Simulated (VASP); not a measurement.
Wanted: the native input for a VASP 6.6.1 run.

```
Task                   : single point
Functional             : PBE
Dispersion             : D3(BJ)
Potentials or basis    : VASP PAW PBE potentials, release 64 (Ni, S, Te)
Cutoff                 : 520 eV
k mesh                 : 9 × 9 × 1
Occupations            : gaussian, width 0.1 eV
Spin                   : no spin polarisation
Dipole correction      : yes
Further INCAR settings : ALGO = Normal; EDIFF = 1e-06; NBANDS = 18
```

The structure of NiTeS lies in POSCAR:

```
NiTeS
1.0
    3.4642021549      0.0000000000      0.0000000000
   -1.7321010775      3.0000870700      0.0000000000
    0.0000000000      0.0000000000     18.1709593839
Ni S Te
1 1 1
Direct
    0.0000000000      0.0000000000      0.3069561005
    0.3333333333      0.6666666667      0.3671220238
    0.6666666667      0.3333333333      0.2201314700
```

The cell was built by a generator and needn't be a form met in nature.

The cell isn't the ideal one: the clean substrate in the cell of the map.

One way to write it, as run:

INCAR

```
SYSTEM = NiTeS
  PREC = Accurate
  ENCUT = 520
  EDIFF = 1E-6
  ISMEAR = 0
  SIGMA = 0.1
  LREAL = .FALSE.
  LASPH = .TRUE.
  NELM = 100
  ALGO = Normal
  ISIF = 2
  LWAVE = .FALSE.
  LCHARG = .FALSE.
  LDIPOL = .TRUE.
  IDIPOL = 3
  DIPOL = 0.5 0.5 0.298
  GGA = PE
  IVDW = 12
  NBANDS = 18
```

KPOINTS

```
regular mesh
0
G
  9 9 1
  0 0 0
```

Potentials or basis: VASP PAW PBE potentials, release 64 (Ni, S, Te).

Run with:

```bash
$ cat potpaw_PBE.64/Ni/POTCAR potpaw_PBE.64/S/POTCAR potpaw_PBE.64/Te/POTCAR > POTCAR
$ mpirun -np 1 vasp_std > vasp.out
```

Results of the run:

| Item | Value |
| --- | --- |
| Largest force | 0.101 eV/Å |
| Band gap on the k mesh | none (metal or under the smearing width) |
| Dispersion energy per atom | -0.288 eV |

Caveat: the run has no spin polarisation.

Wall time 48 s on 1 thread of Intel(R) Xeon(R) 6975P-C (Granite Rapids), on a shared host, peak memory 0.34 GiB.
